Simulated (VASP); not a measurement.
Calculation: PBE GGA, VASP's PBE PAW potentials (set 64) (plane waves; VASP).

VASP input:

### INCAR
```
# general
SYSTEM =Nd
PREC   =Accurate
ENCUT  =300   # plane-wave cut-off (eV)
LREAL  =F   # projection in real space or not
LASPH  =T   # aspherical one-centre terms

# electronic loop
EDIFF  =1E-6
NELM   =100   # most electronic steps
ALGO   =Normal   # blocked Davidson
LMAXMIX=6

# smearing
ISMEAR =-1
SIGMA  =0.03

# functional
GGA    =PE

# spin
ISPIN  =2   # spin-polarised

# ions
ISIF   =2

# output
LWAVE  =F
LCHARG =F
LORBIT =11   # lm-projected
```

### KPOINTS
```
kpoints
0
gamma
7 7 2
```

POSCAR:
```
Nd
1
    3.7742540000     0.0000000000     0.0000000000
   -1.8871270000     3.2686000000     0.0000000000
    0.0000000000     0.0000000000    12.1050770000
Nd
4
Direct
  0.0000000000   0.0000000000   0.0000000000
  0.0000000000   0.0000000000   0.5000000000
  0.3333330000   0.6666670000   0.2500000000
  0.6666670000   0.3333330000   0.7500000000
```

POTCAR, in this order: Nd (PBE.64 set). Program: vasp_std. The INCAR's line for the spin-polarised start is left out here.

The run wrote:

### OSZICAR
```
...
DAV:  12    -0.330353324303E+02    0.10378E+00   -0.21173E+00  4977   0.737E+00    0.780E+01
DAV:  13    -0.367954952400E+02   -0.37602E+01   -0.30394E+00  4496   0.973E+00    0.895E+01
DAV:  14    -0.336436755800E+02    0.31518E+01   -0.11040E+00  4713   0.650E+00    0.802E+01
DAV:  15    -0.293771953884E+02    0.42665E+01   -0.33718E+00  4530   0.923E+00    0.590E+01
DAV:  16    -0.264728832789E+02    0.29043E+01   -0.43077E+00  4728   0.105E+01    0.397E+01
DAV:  17    -0.254051708574E+02    0.10677E+01   -0.23660E+00  4832   0.791E+00    0.269E+01
DAV:  18    -0.245952276961E+02    0.80994E+00   -0.30315E+00  4784   0.922E+00    0.150E+01
DAV:  19    -0.248781700843E+02   -0.28294E+00   -0.13557E+00  4810   0.579E+00    0.173E+01
DAV:  20    -0.250438449655E+02   -0.16567E+00   -0.97427E-01  4904   0.303E+00    0.181E+01
DAV:  21    -0.252592175320E+02   -0.21537E+00   -0.10213E+00  4737   0.444E+00    0.182E+01
DAV:  22    -0.253112935305E+02   -0.52076E-01   -0.52392E-01  4968   0.207E+00    0.181E+01
DAV:  23    -0.250480458003E+02    0.26325E+00   -0.67083E-01  4832   0.382E+00    0.178E+01
DAV:  24    -0.251265604699E+02   -0.78515E-01   -0.25842E-01  4960   0.183E+00    0.191E+01
DAV:  25    -0.251677216036E+02   -0.41161E-01   -0.17841E-01  4960   0.149E+00    0.199E+01
DAV:  26    -0.251779667592E+02   -0.10245E-01   -0.21996E-01  4912   0.171E+00    0.187E+01
DAV:  27    -0.251961486967E+02   -0.18182E-01   -0.10364E-01  4680   0.121E+00    0.186E+01
DAV:  28    -0.251096672831E+02    0.86481E-01   -0.68485E-01  4440   0.334E+00    0.191E+01
DAV:  29    -0.251362975426E+02   -0.26630E-01   -0.67613E-01  4769   0.340E+00    0.180E+01
DAV:  30    -0.252352361921E+02   -0.98939E-01   -0.24626E-01  4472   0.226E+00    0.183E+01
DAV:  31    -0.253248557400E+02   -0.89620E-01   -0.10528E+00  4480   0.522E+00    0.252E+01
DAV:  32    -0.252503076362E+02    0.74548E-01   -0.87469E-01  4656   0.548E+00    0.257E+01
DAV:  33    -0.254054859907E+02   -0.15518E+00   -0.48233E-01  4778   0.406E+00    0.249E+01
DAV:  34    -0.252368186692E+02    0.16867E+00   -0.79115E-01  4696   0.499E+00    0.293E+01
DAV:  35    -0.250970886879E+02    0.13973E+00   -0.71037E-01  4784   0.483E+00    0.375E+01
DAV:  36    -0.252250324496E+02   -0.12794E+00   -0.23051E-01  4638   0.225E+00    0.347E+01
DAV:  37    -0.252481421752E+02   -0.23110E-01   -0.11080E-01  4952   0.109E+00    0.370E+01
DAV:  38    -0.252229241777E+02    0.25218E-01   -0.10507E-01  4779   0.144E+00    0.327E+01
DAV:  39    -0.252577601608E+02   -0.34836E-01   -0.74347E-02  4888   0.920E-01    0.306E+01
DAV:  40    -0.252895767420E+02   -0.31817E-01   -0.10365E-01  4425   0.877E-01    0.274E+01
DAV:  41    -0.253175070334E+02   -0.27930E-01   -0.13361E-01  4736   0.975E-01    0.256E+01
DAV:  42    -0.252738622275E+02    0.43645E-01   -0.15621E+00  4400   0.416E+00    0.227E+01
DAV:  43    -0.254649216104E+02   -0.19106E+00   -0.62584E-01  4693   0.271E+00    0.223E+01
DAV:  44    -0.254482552103E+02    0.16666E-01   -0.29295E-01  4393   0.179E+00    0.221E+01
DAV:  45    -0.254868898650E+02   -0.38635E-01   -0.25717E-01  4681   0.213E+00    0.199E+01
DAV:  46    -0.254987942710E+02   -0.11904E-01   -0.27471E-01  4537   0.308E+00    0.136E+01
DAV:  47    -0.255830068412E+02   -0.84213E-01   -0.37002E-01  4632   0.379E+00    0.685E+00
DAV:  48    -0.256406146280E+02   -0.57608E-01   -0.20192E-01  4784   0.235E+00    0.502E+00
DAV:  49    -0.256378989969E+02    0.27156E-02   -0.12583E-01  4856   0.133E+00    0.487E+00
DAV:  50    -0.256389880132E+02   -0.10890E-02   -0.11468E-01  4561   0.159E+00    0.453E+00
DAV:  51    -0.256261837041E+02    0.12804E-01   -0.13196E-01  4752   0.230E+00    0.239E+00
DAV:  52    -0.256369271819E+02   -0.10743E-01   -0.13186E-01  4969   0.136E+00    0.142E+00
DAV:  53    -0.256437346219E+02   -0.68074E-02   -0.84747E-02  4944   0.101E+00    0.228E+00
DAV:  54    -0.256406910905E+02    0.30435E-02   -0.48009E-02  4872   0.875E-01    0.226E+00
DAV:  55    -0.256539763274E+02   -0.13285E-01   -0.39780E-02  4912   0.104E+00    0.177E+00
DAV:  56    -0.256664752250E+02   -0.12499E-01   -0.43876E-02  4376   0.102E+00    0.148E+00
DAV:  57    -0.256688892389E+02   -0.24140E-02   -0.26087E-02  4874   0.476E-01    0.122E+00
DAV:  58    -0.256683795973E+02    0.50964E-03   -0.28943E-02  4689   0.654E-01    0.778E-01
DAV:  59    -0.256726169495E+02   -0.42374E-02   -0.23932E-02  4481   0.454E-01    0.598E-01
DAV:  60    -0.256770475806E+02   -0.44306E-02   -0.18684E-02  4905   0.356E-01    0.594E-01
DAV:  61    -0.256778346181E+02   -0.78704E-03   -0.19059E-02  4401   0.475E-01    0.572E-01
DAV:  62    -0.256793068115E+02   -0.14722E-02   -0.10959E-02  4633   0.237E-01    0.515E-01
DAV:  63    -0.256802010046E+02   -0.89419E-03   -0.79308E-03  4481   0.106E-01    0.496E-01
DAV:  64    -0.256809258759E+02   -0.72487E-03   -0.71964E-03  4888   0.201E-01    0.516E-01
DAV:  65    -0.256813345171E+02   -0.40864E-03   -0.59223E-03  4433   0.874E-02    0.541E-01
DAV:  66    -0.256824418101E+02   -0.11073E-02   -0.62733E-03  4608   0.118E-01    0.506E-01
DAV:  67    -0.256841861653E+02   -0.17444E-02   -0.74152E-03  4528   0.148E-01    0.518E-01
DAV:  68    -0.256855771876E+02   -0.13910E-02   -0.93273E-03  4376   0.177E-01    0.561E-01
DAV:  69    -0.256872394734E+02   -0.16623E-02   -0.11841E-02  4472   0.168E-01    0.527E-01
DAV:  70    -0.256895028570E+02   -0.22634E-02   -0.14425E-02  4504   0.182E-01    0.575E-01
DAV:  71    -0.256912696441E+02   -0.17668E-02   -0.13916E-02  4913   0.160E-01    0.587E-01
DAV:  72    -0.256924402557E+02   -0.11706E-02   -0.11143E-02  4304   0.923E-02    0.632E-01
DAV:  73    -0.256929195698E+02   -0.47931E-03   -0.82536E-03  4673   0.899E-02    0.724E-01
DAV:  74    -0.256935959782E+02   -0.67641E-03   -0.56258E-03  3712   0.609E-02    0.717E-01
DAV:  75    -0.256939967129E+02   -0.40073E-03   -0.38671E-03  3216   0.418E-02    0.723E-01
DAV:  76    -0.256948939630E+02   -0.89725E-03   -0.30020E-03  4448   0.111E-01    0.667E-01
DAV:  77    -0.256953575410E+02   -0.46358E-03   -0.21060E-03  4656   0.993E-02    0.593E-01
DAV:  78    -0.256956792842E+02   -0.32174E-03   -0.13115E-03  4456   0.540E-02    0.570E-01
DAV:  79    -0.256962190136E+02   -0.53973E-03   -0.13834E-03  4352   0.824E-02    0.460E-01
DAV:  80    -0.256965403589E+02   -0.32135E-03   -0.92576E-04  4585   0.806E-02    0.378E-01
DAV:  81    -0.256968491582E+02   -0.30880E-03   -0.10037E-03  4304   0.102E-01    0.270E-01
DAV:  82    -0.256969653767E+02   -0.11622E-03   -0.49340E-04  4810   0.703E-02    0.230E-01
DAV:  83    -0.256970427788E+02   -0.77402E-04   -0.29726E-04  3928   0.440E-02    0.227E-01
DAV:  84    -0.256970921170E+02   -0.49338E-04   -0.20002E-04  3713   0.340E-02    0.216E-01
DAV:  85    -0.256971275193E+02   -0.35402E-04   -0.16274E-04  3664   0.344E-02    0.227E-01
DAV:  86    -0.256972228971E+02   -0.95378E-04   -0.21985E-04  4409   0.773E-02    0.259E-01
DAV:  87    -0.256971978624E+02    0.25035E-04   -0.12091E-04  3312   0.346E-02    0.294E-01
DAV:  88    -0.256971927097E+02    0.51527E-05   -0.85625E-05  3825   0.321E-02    0.307E-01
DAV:  89    -0.256971957567E+02   -0.30470E-05   -0.57783E-05  2824   0.181E-02    0.312E-01
DAV:  90    -0.256971985120E+02   -0.27553E-05   -0.43542E-05  2288   0.149E-02    0.312E-01
DAV:  91    -0.256972104705E+02   -0.11958E-04   -0.54886E-05  3352   0.271E-02    0.317E-01
DAV:  92    -0.256972153780E+02   -0.49076E-05   -0.35518E-05  2752   0.206E-02    0.322E-01
DAV:  93    -0.256972071037E+02    0.82744E-05   -0.29551E-05  2520   0.178E-02    0.333E-01
DAV:  94    -0.256971964750E+02    0.10629E-04   -0.34527E-05  3048   0.194E-02    0.346E-01
DAV:  95    -0.256971978037E+02   -0.13287E-05   -0.19384E-05  2241   0.165E-02    0.346E-01
DAV:  96    -0.256971885243E+02    0.92794E-05   -0.21364E-05  2664   0.194E-02    0.353E-01
DAV:  97    -0.256972012971E+02   -0.12773E-04   -0.16424E-05  2808   0.202E-02    0.343E-01
DAV:  98    -0.256971984875E+02    0.28096E-05   -0.97076E-06  1944   0.107E-02    0.347E-01
DAV:  99    -0.256972037331E+02   -0.52457E-05   -0.77154E-06  1915   0.122E-02    0.344E-01
DAV: 100    -0.256972024529E+02    0.12803E-05   -0.64839E-06  2165   0.679E-03
   1 F= -.25697202E+02 E0= -.25666889E+02  d E =-.606265E-01  mag=    16.7121
```

File OUTCAR:
```
------------------------ aborting loop EDIFF was not reached (unconverged)  ----------------------------
  FORCE on cell =-STRESS in cart. coord.  units (eV):
  Direction    XX          YY          ZZ          XY          YZ          ZX
  --------------------------------------------------------------------------------------
  Total       -1.9568012     -1.9568014     -2.0819371      0.0000000     -0.0000000      0.0000000
  in kB      -20.9940790    -20.9940810    -22.3366346      0.0000000     -0.0000000      0.0000000
  external PRESSURE =     -21.4415982 kB  Pullay stress =       0.0000000 kB
  volume of cell :      149.33
      direct lattice vectors                 reciprocal lattice vectors
     3.774254000  0.000000000  0.000000000     0.264953021  0.152970691  0.000000000
    -1.887127000  3.268600000  0.000000000     0.000000000  0.305941382  0.000000000
     0.000000000  0.000000000 12.105077000     0.000000000  0.000000000  0.082609966
 POSITION                                       TOTAL-FORCE (eV/Angst)
 -----------------------------------------------------------------------------------
      0.00000      0.00000      0.00000         0.000000     -0.000000     -0.000000
      0.00000      0.00000      6.05254         0.000000     -0.000000     -0.000000
     -0.00000      2.17907      3.02627         0.000000     -0.000000      0.000000
      1.88713      1.08953      9.07881        -0.000000      0.000000      0.000000
 -----------------------------------------------------------------------------------
    total drift:                                0.000000      0.000000      0.000000
  FREE ENERGIE OF THE ION-ELECTRON SYSTEM (eV)
  ---------------------------------------------------
  free  energy   TOTEN  =       -25.6972024529 eV

  energy  without entropy=      -25.6365759108  energy(sigma->0) =      -25.66688918

 total charge

# of ion       s       p       d       f       tot
--------------------------------------------------
    1        2.009   5.367   0.502   3.288  11.167
    2        2.009   5.367   0.502   3.288  11.167
    3        2.010   5.374   0.490   3.314  11.189
    4        2.010   5.374   0.490   3.314  11.189
--------------------------------------------------
tot          8.040  21.482   1.984  13.205  44.711

 magnetization (x)

# of ion       s       p       d       f       tot
--------------------------------------------------
    1       -0.008  -0.075   0.215   3.270   3.402
    2       -0.008  -0.075   0.215   3.270   3.402
    3       -0.009  -0.072   0.204   3.299   3.421
    4       -0.009  -0.072   0.204   3.299   3.421
--------------------------------------------------
tot         -0.033  -0.293   0.837  13.137  13.647
```
(Selected blocks of OUTCAR.)

File stdout:
```
...
 -----------------------------------------------------------------------------
|                                                                             |
|           W    W    AA    RRRRR   N    N  II  N    N   GGGG   !!!           |
|           W    W   A  A   R    R  NN   N  II  NN   N  G    G  !!!           |
|           W    W  A    A  R    R  N N  N  II  N N  N  G       !!!           |
|           W WW W  AAAAAA  RRRRR   N  N N  II  N  N N  G  GGG   !            |
|           WW  WW  A    A  R   R   N   NN  II  N   NN  G    G                |
|           W    W  A    A  R    R  N    N  II  N    N   GGGG   !!!           |
|                                                                             |
|     The electronic self-consistency was not achieved in the given           |
|     number of steps (NELM). The forces and other quantities evaluated       |
|     might not be reliable so examine the results carefully. If you find     |
|     spurious results, we suggest increasing NELM, if you were close to      |
|     convergence or switching to a different ALGO or adjusting the           |
|     density mixing parameters otherwise.                                    |
|                                                                             |
 -----------------------------------------------------------------------------

 -----------------------------------------------------------------------------
|                                                                             |
|           W    W    AA    RRRRR   N    N  II  N    N   GGGG   !!!           |
|           W    W   A  A   R    R  NN   N  II  NN   N  G    G  !!!           |
|           W    W  A    A  R    R  N N  N  II  N N  N  G       !!!           |
|           W WW W  AAAAAA  RRRRR   N  N N  II  N  N N  G  GGG   !            |
|           WW  WW  A    A  R   R   N   NN  II  N   NN  G    G                |
|           W    W  A    A  R    R  N    N  II  N    N   GGGG   !!!           |
|                                                                             |
|     Your highest band is occupied at some k-points! Unless you are          |
|     performing a calculation for an insulator or semiconductor, without     |
|     unoccupied bands, you have included TOO FEW BANDS!! Please increase     |
|     the parameter NBANDS in file INCAR to ensure that the highest band      |
|     is unoccupied at all k-points. It is always recommended to include      |
|     a few unoccupied bands to accelerate the convergence of                 |
|     molecular-dynamics runs (even for insulators or semiconductors),        |
|     since the presence of unoccupied bands improves wavefunction            |
|     prediction and helps to suppress 'band-crossings'.                      |
|                                                                             |
 -----------------------------------------------------------------------------

   1 F= -.25697202E+02 E0= -.25666889E+02  d E =-.606265E-01  mag=    16.7121
```

The run did not converge; its last values are not results.

At this cut-off the stress carries a Pulay error, which pulls relaxed volumes low. The run has a spin-polarised start.

The structure comes from a computed database's Nd entry; how it stands against other phases isn't given here. The cell was not relaxed at this level. The run is one of a series of settings (SIGMA = 0.03 against the base run), some of them coarse on purpose. VASP warned that the highest band is occupied, so more bands are needed.
